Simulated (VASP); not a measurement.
```
LiH
1.0
    0.00000     2.02918     2.02918
    1.99919     0.02999     1.99919
    1.99919     1.99919     0.02999
Li H
1 1
Cartesian
  0.00000   0.00000   0.00000
  1.99919   2.02918   2.02918
```

Calculation: PBE GGA, VASP's PBE PAW potentials (set 64) (plane waves; VASP). Numerical set-up: 600 eV cut-off, 10×10×10 Γ-centred mesh, Gaussian smearing of 0.050 eV, potentials Li_sv H.

Question: Give the stress tensor in GPa (positive for a compressed cell).

Answer: 
```
-0.03   0.00   0.00
 0.00   0.04  -1.47
 0.00  -1.47   0.04
```
The pressure is its mean diagonal, 0.02 GPa.

The compound is LiH in the rock salt structure. This cell was strained or had an atom moved on purpose.
